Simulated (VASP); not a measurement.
Consider the following.

```
MnAs
1.0
    1.78229    -3.08701     0.00000
    1.78229     3.08701     0.00000
    0.00000     0.00000     5.31109
Mn As
2 2
Direct
  0.00000   0.00000   0.50000
  0.00000   0.00000   0.00000
  0.33333   0.66667   0.25000
  0.66667   0.33333   0.75000
```
Starting moments (μB, in the order of the record's atoms Mn Mn As As): 2.4 2.4 -0.1 -0.1.

Level of theory: AM05 GGA, VASP's PBE PAW potentials (set 64) (plane waves; VASP). Run with 520 eV cut-off, Gaussian smearing of 0.050 eV, potentials Mn_pv As.

**Question.** Give the spin-up energies of bands 10 to 23 at the high-symmetry points, in eV from the Fermi level.

**Answer.** 
| band | Γ | M | K | A | L | H |
|---|---|---|---|---|---|---|
| 10 | -4.54 | -4.53 | -5.53 | -3.99 | -6.71 | -6.01 |
| 11 | -4.54 | -4.41 | -5.53 | -3.68 | -3.75 | -5.10 |
| 12 | -3.52 | -4.24 | -4.05 | -3.68 | -3.75 | -5.10 |
| 13 | -2.80 | -3.77 | -4.05 | -3.68 | -3.54 | -3.65 |
| 14 | -2.80 | -3.63 | -2.82 | -3.68 | -3.54 | -3.65 |
| 15 | -2.43 | -2.42 | -2.48 | -2.23 | -2.24 | -2.17 |
| 16 | -2.43 | -1.96 | -1.83 | -2.23 | -2.24 | -2.17 |
| 17 | -1.25 | -1.74 | -1.83 | -2.23 | -1.80 | -1.83 |
| 18 | -1.25 | -1.74 | -1.44 | -2.23 | -1.80 | -1.83 |
| 19 | 0.52 | -1.59 | -1.44 | -0.40 | -1.47 | -0.97 |
| 20 | 0.75 | -1.28 | -1.15 | -0.40 | -1.47 | -0.97 |
| 21 | 0.75 | -1.07 | -0.03 | 2.76 | 0.92 | -0.92 |
| 22 | 2.15 | 0.36 | -0.03 | 2.76 | 0.92 | -0.92 |
| 23 | 3.74 | 2.02 | 1.06 | 2.76 | 2.26 | 3.69 |

**Question.** Give the spin-down energies of bands 10 to 23 at the high-symmetry points, in eV from the Fermi level.

**Answer.** 
```csv
band,Γ,M,K,A,L,H
10,-3.49,-4.12,-4.95,-3.26,-6.42,-5.70
11,-3.49,-3.63,-4.95,-2.49,-2.85,-4.78
12,-1.83,-3.62,-3.38,-2.49,-2.85,-4.78
13,-0.81,-3.30,-3.38,-2.49,-2.58,-2.51
14,-0.81,-2.28,-2.65,-2.49,-2.58,-2.51
15,-0.40,-2.06,-0.64,-0.11,-0.49,0.01
16,-0.40,0.36,0.34,-0.11,-0.49,0.01
17,0.84,0.41,0.34,-0.11,0.60,0.14
18,0.84,0.44,0.79,-0.11,0.60,0.14
19,1.07,0.55,0.82,0.81,0.73,1.07
20,1.07,1.14,0.82,0.81,0.73,1.07
21,2.14,1.17,1.72,3.71,2.19,1.30
22,2.75,2.22,1.72,3.71,2.19,1.30
23,4.05,3.73,2.63,3.71,3.57,4.69
```

It has no gap at this level: it comes out as a metal or semimetal.

The compound is MnAs in the NiAs type structure. It was relaxed first, which changed the volume by -14 %.
